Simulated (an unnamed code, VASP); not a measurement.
# TeMoS in two plane-wave programs, part 3 of 3

Aim: how closely do two programs agree when they are given the same cell, functional and k mesh? The cell is taken from a series of runs on this material, whose earlier steps may have relaxed, scaled, displaced or heated it; both programs get it as it stands.

VASP 6.6.1 and the unnamed code.

So far: VASP: zone-centre phonons, PBEsol, pair 1; the unnamed code: zone-centre phonons, PBEsol, pair 1; Side by side; VASP: zone-centre phonons, PBEsol, pair 2; the unnamed code: zone-centre phonons, PBEsol, pair 2; Comparison.

## (8) VASP: zone-centre phonons, PBEsol, pair 3

Level of this step: PBEsol, no spin polarisation; plane waves and PAW (Mo_sv, S, Te) (VASP).

Second derivatives magnify differences that forces hide, and they need a tight electronic threshold.

INCAR

```
SYSTEM = TeMoS
PREC = Accurate
ENCUT = 500
EDIFF = 1E-08
NELM = 120
ISMEAR = 0
SIGMA = 0.01
LREAL = .FALSE.
ALGO = Normal
GGA = PS
NBANDS = 19
LASPH = .TRUE.
LORBIT = 11
LWAVE = .FALSE.
LCHARG = .FALSE.
ISIF = 2
IBRION = 8
GGA_COMPAT = .FALSE.
EFERMI = MIDGAP
NELMDL = -8
KPAR = 2
```

POSCAR

```
TeMoS
1.0
    3.4800392280      0.0000000000      0.0000000000
   -1.7400196140      2.8702879788      0.0000000000
    0.0000000000      0.0000000000     30.4000000000
Mo S Te
1 1 1
Direct
    0.3308869065      0.6617738130      0.3324964136
    0.6679646998      0.3359293997      0.3798484720
    0.6678150603      0.3356301206      0.2712077461
```

KPOINTS

```
Automatic mesh
0
Gamma
9 9 1
0 0 0
```

Potentials, in the order of the species: Mo_sv, S and Te (PBE family, release 64).

Run with:

```
> mpirun -np 2 vasp_std
```

Numbers of over 12 decimals in the logs are rounded to 6 here.

Log:

```text
[... set-up lines as in an earlier step ...]
 entering main loop
       N       E                     dE             d eps       ncg     rms          rms(c)
DAV:   1     0.136705560103E+03    0.13671E+03   -0.12218E+04  1350   0.973E+02
DAV:   2    -0.102830554066E+02   -0.14699E+03   -0.14464E+03  1343   0.199E+02
DAV:   3    -0.222942937433E+02   -0.12011E+02   -0.11941E+02  1331   0.522E+01
DAV:   4    -0.224835282393E+02   -0.18923E+00   -0.18884E+00  1453   0.703E+00
[...]
DAV:  30    -0.212514951355E+02   -0.13642E-06   -0.20145E-10   830   0.845E-05    0.660E-05
DAV:  31    -0.212514951646E+02   -0.29097E-07    0.72186E-10   721   0.535E-05    0.332E-05
DAV:  32    -0.212514951730E+02   -0.84724E-08    0.83303E-10   615   0.243E-05
   1 F= -.21251495E+02 E0= -.21251495E+02  d E =0.000000E+00
 Linear response reoptimize wavefunctions to high precision
DAV:   1    -0.212514951766E+02   -0.36116E-08    0.85820E-10   743   0.152E-05
DAV:   2    -0.212514951766E+02    0.45475E-10    0.87968E-10   664   0.489E-06
 Linear response DOF=           9
 Linear response progress:
[...]
RMM:   9    -0.345958740933E-01    0.30016E-06    0.35950E-09  1680   0.172E-04    0.852E-05
RMM:  10    -0.345958194463E-01    0.54647E-07    0.34006E-09  1798   0.647E-05    0.156E-05
RMM:  11    -0.345958101356E-01    0.93107E-08    0.28133E-09  1686   0.191E-05    0.798E-06
 first order change of Fermi-energy   0.56608E-01
 force on displaced ion       3 direction 2 :   0.000  -6.783   0.480
 Linear response progress:
  Degree of freedom:   9/  9
       N       E                     dE             d eps       ncg     rms          rms(c)
RMM:   1    -0.948957606442E-01   -0.94896E-01    0.44566E-03  2370   0.104E+00
RMM:   2    -0.898326050963E-01    0.50632E-02   -0.56217E-03  1646   0.330E-01    0.191E-01
RMM:   3    -0.897308133271E-01    0.10179E-03   -0.82450E-04  1489   0.154E-01    0.177E-01
RMM:   4    -0.896967680855E-01    0.34045E-04   -0.10747E-04  1510   0.616E-02    0.122E-01
[...]
RMM:  16    -0.897424602620E-01   -0.16437E-07   -0.76506E-08  1841   0.105E-04    0.516E-05
RMM:  17    -0.897424717303E-01   -0.11468E-07    0.30768E-08  1709   0.308E-05    0.226E-05
RMM:  18    -0.897424740204E-01   -0.22900E-08   -0.27946E-08  1770   0.497E-05    0.151E-05
 first order change of Fermi-energy  -0.11183E+01
 force on displaced ion       3 direction 3 :  -0.000   0.479 -12.891
 Linear response finished
```

From OUTCAR (step 8):

```text
  Total       -2.8601522     -0.7726922      0.0447648      0.0000000     -0.0028980      0.0000000
  in kB      -15.0909481     -4.0769361      0.2361916      0.0000000     -0.0152908      0.0000000
  external PRESSURE =      -6.3105642 kB  Pullay stress =       0.0000000 kB

 POSITION                                       TOTAL-FORCE (eV/Angst)
 -----------------------------------------------------------------------------------
     -0.00000      1.89948     10.10789        -0.000000     -0.000016      0.026646
      1.74002      0.96421     11.54739        -0.000000     -0.000847      0.004469
      1.74002      0.96336      8.24472         0.000000      0.000863     -0.031115
 -----------------------------------------------------------------------------------
    total drift:                               -0.000015      0.000308     -0.000360

[... 1 part as in an earlier step ...]

[... 1 further part left out ...]
```

## (9) the unnamed code: zone-centre phonons, PBEsol, pair 3

The same cell, functional and mesh now go to the unnamed code, which takes its cutoff from its data sets.

The cell is taken from a series of runs on this material, whose earlier steps may have relaxed, scaled, displaced or heated it; both programs get it as it stands.

input.yaml

```yaml
crystal:
  lattice:
    - [3.480039228, 0.0, 0.0]
    - [-1.740019614, 2.8702879788, 0.0]
    - [0.0, 0.0, 30.4]
  atoms:
    - { symbol: Mo, position: [0.3308869065, 0.661773813, 0.3324964136] }
    - { symbol: S, position: [0.6679646998, 0.3359293997, 0.379848472] }
    - { symbol: Te, position: [0.6678150603, 0.3356301206, 0.2712077461] }
  periodic: [true, true, false]
kpoints:
  mp_grid: { grid: [9, 9, 1] }
hamiltonian:
  xc: pbesol
  pseudopotentials: { kind: paw, paw: { folder: soft_1 }, xc_functional: pbe }
scf:
  occupations: { method: fixed }
output:
  eigenvalues: true
phonons:
  method: dfpt
```

Run with:

```
> dft run input.yaml --threads 4 --pin off --max-ram 16384MiB --backend cpu --events-out ev --progress --plain --runs-dir out
```

Log:

```text
[...]
Crystal: 3 atoms, lattice volume = 303.657 Å³
Basis set: ecut = 420 eV, 5941 PW (Γ), exchange–correlation on 48×48×432 points (8 copies of the dense FFT grid, shifted against one another)
Bands: 22, of which v1, the nominal top of the filled ones, is band 18 counted from 1 (17 counted from 0)
Symmetry: 2 space group operations
k-points: 25 of 81 (time reversal used)
[...]
k-point 2: bands = [... 14 lower, -8.0170, -6.8856, -6.8069, -5.6285, -3.6417, -3.2740, -2.7646, -1.9921]
  k-point 24: bands = [... 14 lower, -8.3836, -7.9797, -6.8615, -5.8288, -3.9243, -3.8033, -2.5967, -1.7540]
  ° read free of the cell's end (the report's vacuum.weakly_bound_levels)
[...]
ASR residual: 1.008e-4 → 0.000e0 eV/Å²; symmetrization residual: 2.788e-5 eV/Å²
  ASR residual per site (eV/Å²): 3.23e-5 3.47e-5 1.01e-4
  Γ frequencies (cm⁻¹): 0.00 0.00 0.00 159.89 161.66 231.78 319.48 328.74 404.61
[...]
[key lines of the parts left out:]
SCF converged after 15 iterations
Free energy (F): -12685.559662 eV
Fermi energy:    -5.073906 eV
```

It took 27 s on 4 threads of Intel Xeon 6975P-C (Granite Rapids), shared host; peak memory 1.1 GiB.

## (10) Comparison

What differs besides the data sets and the points named for the pairs above, as far as they apply: the data sets hold 36 valence electrons in the unnamed code (on its PAW soft_1 files) and 26 in VASP. Total energies have different zeros and are not compared.

The two programs side by side:

| quantity | unnamed code | VASP | difference |
| --- | --- | --- | --- |
| optical mode 1 (cm⁻¹) | 159.9 | 160.1 | -0.12 % |
| optical mode 2 (cm⁻¹) | 161.7 | 161.8 | -0.07 % |
| optical mode 3 (cm⁻¹) | 231.8 | 232.7 | -0.39 % |
| optical mode 4 (cm⁻¹) | 319.5 | 319.4 | +0.02 % |
| optical mode 5 (cm⁻¹) | 328.7 | 328.6 | +0.04 % |
| optical mode 6 (cm⁻¹) | 404.6 | 404.9 | -0.07 % |

Modes are paired by rising frequency, not by their patterns, so a pair may set unlike modes beside each other; they are those without the splitting of longitudinal modes. Where the cell holds vacuum, a pressure given here is an average over it and none of the material.

## (11) Results

| Item | Value |
| --- | --- |
| r.m.s. difference of the optical zone-centre modes, each program's sorted by frequency (zone-centre phonons, PBEsol, pair 1) | 0.41 cm⁻¹ |
| r.m.s. difference of the optical zone-centre modes, each program's sorted by frequency (zone-centre phonons, PBEsol, pair 2) | 0.42 cm⁻¹ |
| r.m.s. difference of the optical zone-centre modes, each program's sorted by frequency (zone-centre phonons, PBEsol, pair 3) | 0.40 cm⁻¹ |

The r.m.s. difference of the optical zone-centre modes, each program's sorted by frequency is 0.41 cm⁻¹ (zone-centre phonons, PBEsol, pair 1). The data sets hold unlike numbers of valence electrons (36 in the unnamed code and 26 in VASP), so part of the differences may come from the potentials. How closely two codes agree says nothing of how well the functional describes the real material.

[Lines on the potential files, build, host, timing and source positions are cut from VASP's logs without a mark.]

[Logs are printed without paths, hosts, clocks, repeated set-up lines and the standing remarks that a program may print on its own settings, such as how far it seeks lower states.]

[Hosts, paths, dates, database ids (printed as entryN), source tags and the programs' standing remarks are cut or masked in the printed files.]

[VASP runs that did not converge can be left out without a line of their own.]
